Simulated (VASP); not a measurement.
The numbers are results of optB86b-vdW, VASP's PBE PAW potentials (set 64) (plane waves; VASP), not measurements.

The input files of a VASP run:

KPOINTS:
```
k-points along high-symmetry lines
10
Line-mode
Reciprocal
  0.000000   0.000000   0.000000 ! GAMMA
  0.000000   0.500000   0.000000 ! M

  0.000000   0.500000   0.000000 ! M
 -0.333333   0.666667   0.000000 ! K

 -0.333333   0.666667   0.000000 ! K
  0.000000   0.000000   0.000000 ! GAMMA

  0.000000   0.000000   0.000000 ! GAMMA
  0.000000   0.000000   0.500000 ! A

  0.000000   0.000000   0.500000 ! A
  0.000000   0.500000   0.500000 ! L

  0.000000   0.500000   0.500000 ! L
 -0.333333   0.666667   0.500000 ! H

 -0.333333   0.666667   0.500000 ! H
  0.000000   0.000000   0.500000 ! A

  0.000000   0.500000   0.500000 ! L
  0.000000   0.500000   0.000000 ! M

 -0.333333   0.666667   0.500000 ! H
 -0.333333   0.666667   0.000000 ! K
```

File POSCAR:
```
Os
4.332410
  0.3171962952  -0.5494000163   0.0000000000
  0.3171962952   0.5494000163   0.0000000000
  0.0000000000   0.0000000000   1.0000001142
Os
2
Direct
  0.3333330000   0.6666670000   0.2500000000
  0.6666670000   0.3333330000   0.7500000000
```

### INCAR
```
SYSTEM = Os
PREC = Accurate; ENCUT = 520; LREAL = .False.
LASPH = .True.; ICHARG = 11
EDIFF = 1E-7; NELM = 100; ALGO = Normal
LMAXMIX = 6
ISMEAR = 0; SIGMA = 0.05
GGA = MK; LUSE_VDW = .True.; AGGAC = 0.0
PARAM1 = 0.1234; PARAM2 = 1.0
LWAVE = .False.; LCHARG = .False.; LORBIT = 11
```

POTCAR, in this order: Os (PBE.64 set). Program: vasp_std. Read from the step before: CHGCAR.

Output

OUTCAR:
```
 ion  position               nearest neighbor table
   1  0.333  0.667  0.250-   2 2.69   2 2.69   2 2.69   2 2.69   2 2.69   2 2.69
   2  0.667  0.333  0.750-   1 2.69   1 2.69   1 2.69   1 2.69   1 2.69   1 2.69
  LATTYP: Found a hexagonal cell.
 ALAT       =     2.7484484915
 C/A-ratio  =     1.5763113291
 Subroutine PRICEL returns:
 Original cell was already a primitive cell.
 Subroutine GETGRP returns: Found 24 space group operations
The static configuration has the point symmetry D_3d.
 The point group associated with its full space group is D_6h.
The dynamic configuration has the point symmetry D_3d.
 Subroutine INISYM returns: Found 24 space group operations
   k-points           NKPTS =     90   k-points in BZ     NKDIM =     90   number of bands    NBANDS=     12
   number of dos      NEDOS =    301   number of ions     NIONS =      2
   total plane-waves  NPLWV =  12800
   dimension x,y,z NGX =    20 NGY =   20 NGZ =   32
   dimension x,y,z NGXF=    40 NGYF=   40 NGZF=   64
   ions per type =               2
   PREC   = accura    normal or accurate (medium, high low for compatibility)
   ISTART =      0    job   : 0-new  1-cont  2-samecut
   ICHARG =     11    charge: 1-file 2-atom 10-const
   ISPIN  =      1    spin polarized calculation?
   LNONCOLLINEAR =      F non collinear calculations
   LSORBIT =      F    spin-orbit coupling
   INIWAV =      1    electr: 0-lowe 1-rand  2-diag
   ENCUT  =  520.0 eV  38.22 Ry    6.18 a.u.   5.11  5.11  8.06*2*pi/ulx,y,z
   NELM   =    100;   NELMIN=  2; NELMDL= -5     # of ELM steps
   EDIFF  = 0.1E-06   stopping-criterion for ELM
   LREAL  =      F    real-space projection
   NLSPLINE    = F    spline interpolate recip. space projectors
   LMAXMIX     =    6 max onsite mixed and CHGCAR
   VOSKOWN=      0    Vosko Wilk Nusair interpolation
   EDIFFG = 0.1E-05   stopping-criterion for IOM
   NSW    =      0    number of steps for IOM
   NBLOCK =      1;   KBLOCK =      1    inner block; outer block
   IBRION =     -1    ionic relax: 0-MD 1-quasi-New 2-CG
   NFREE  =      0    steps in history (QN), initial steepest desc. (CG)
   ISIF   =      2    stress and relaxation
   ISYM   =      2    0-nonsym 1-usesym 2-fastsym
   TEIN   =    0.0    initial temperature
   TEBEG  =    0.0;   TEEND  =   0.0 temperature during run
   SMASS  =  -3.00    Nose mass-parameter (am)
   PSTRESS=    0.0 pullay stress
   NELECT =      16.0000    total number of electrons
   EFERMI =   0.00;   METHOD = LEGACY
   ISMEAR =     0;   SIGMA  =   0.05  broadening in eV -4-tet -1-fermi 0-gaus
   IALGO  =     38    algorithm
   LDIAG  =      T    sub-space diagonalisation (order eigenvalues)
   IMIX   =      4    mixing-type and parameters
     AMIX     =   0.40;   BMIX     =  1.00
     AMIX_MAG =   1.60;   BMIX_MAG =  1.00
     AMIN     =   0.10
   GGA     = MK    functional components
   VOSKOWN =     0    Vosko Wilk Nusair interpolation
   LHFCALC =     F    Hartree Fock is set to
   LHFONE  =     F    Hartree Fock one center treatment
   AEXX    =    0.0000 exact exchange contribution
   LUSE_VDW   =     T    switch on vdW DFT
   IVDW    =     0    specifies the selected vdW correction
   LEPSILON=     F    determine dielectric tensor
   LRPA    =     F    only Hartree local field effects (RPA)
  energy-cutoff  :      520.00
  volume of cell :       28.34
      direct lattice vectors                 reciprocal lattice vectors
     1.374224401 -2.380226125  0.000000000     0.363841596 -0.210064075  0.000000000
     1.374224401  2.380226125  0.000000000     0.363841596  0.210064075  0.000000000
     0.000000000  0.000000000  4.332410495     0.000000000  0.000000000  0.230818386
 k-point     1 :   0.0000 0.0000 0.0000  plane waves:     761
 k-point     2 :   0.0000 0.0556 0.0000  plane waves:     751
 k-point     3 :   0.0000 0.1111 0.0000  plane waves:     757
 k-point     4 :   0.0000 0.1667 0.0000  plane waves:     765
 k-point     5 :   0.0000 0.2222 0.0000  plane waves:     763
 k-point     6 :   0.0000 0.2778 0.0000  plane waves:     761
 k-point     7 :   0.0000 0.3333 0.0000  plane waves:     763
...
```

### OSZICAR
```
       N       E                     dE             d eps       ncg     rms          rms(c)
DAV:   1     0.114166526734E+03    0.11417E+03   -0.77695E+03  2160   0.128E+03
DAV:   2    -0.103335314919E+02   -0.12450E+03   -0.11220E+03  2284   0.401E+02
DAV:   3    -0.180519446114E+02   -0.77184E+01   -0.71436E+01  2716   0.800E+01
DAV:   4    -0.182287680162E+02   -0.17682E+00   -0.17619E+00  2292   0.125E+01
DAV:   5    -0.182310448642E+02   -0.22768E-02   -0.22762E-02  2504   0.118E+00
DAV:   6    -0.182311148040E+02   -0.69940E-04   -0.69940E-04  2492   0.165E-01
DAV:   7    -0.182311168438E+02   -0.20399E-05   -0.20394E-05  2572   0.224E-02
DAV:   8    -0.182311169423E+02   -0.98472E-07   -0.98186E-07  2072   0.392E-03
   1 F= -.18231117E+02 E0= -.18230402E+02  d E =-.142978E-02
```

File OUTCAR:
```
 val. band max:        9.3070818760   @ k =  -0.3333   0.6667   0.2778

 cond. band min:       9.3934034740   @ k =  -0.1481   0.2963   0.0000



 k-point     1 :       0.0000    0.0000    0.0000
  band No.  band energies     occupation
      1      -1.6096      2.00000
      2       1.5348      2.00000
      3       6.1819      2.00000
      4       6.1819      2.00000
      5       6.4580      2.00000
      6       7.0084      2.00000
      7       7.0084      2.00000
      8       7.6245      2.00000
      9       7.6245      2.00000
     10       9.3046      1.06997
     11      10.8324      0.00000
     12      10.8325      0.00000

 k-point     2 :       0.0000    0.0556    0.0000
  band No.  band energies     occupation
      1      -1.4861      2.00000
      2       1.6448      2.00000
      3       5.9061      2.00000
      4       6.2900      2.00000
      5       6.7010      2.00000
      6       6.9349      2.00000
      7       7.1092      2.00000
      8       7.4809      2.00000
      9       7.5366      2.00000
     10       8.6812      2.00000
     11      10.8939      0.00000
     12      11.6346      0.00000

 k-point     3 :       0.0000    0.1111    0.0000
  band No.  band energies     occupation
      1      -1.1257      2.00000
      2       1.9531      2.00000
      3       5.4934      2.00000
      4       6.6100      2.00000
      5       6.7096      2.00000
      6       6.9094      2.00000
      7       7.0881      2.00000
      8       7.3033      2.00000
      9       7.4066      2.00000
     10       8.0190      2.00000
     11      11.0501      0.00000
     12      12.9809      0.00000

 k-point     4 :       0.0000    0.1667    0.0000
  band No.  band energies     occupation
      1      -0.5604      2.00000
      2       2.3790      2.00000
      3       5.1008      2.00000
      4       6.0114      2.00000
      5       6.4487      2.00000
      6       6.9882      2.00000
      7       7.1289      2.00000
...
```

The density is held fixed in this step, so its total energy and stress have no physical meaning. Unless said otherwise, spin-orbit coupling is left out, though it shifts the bands of the heavy elements here.

Os in the hcp structure is a metal: bands cross the Fermi level, and the apparent gap between the printed "val. band max" and "cond. band min" comes only from the sparse k-points of the path, on which the occupations are set too. It was relaxed first.
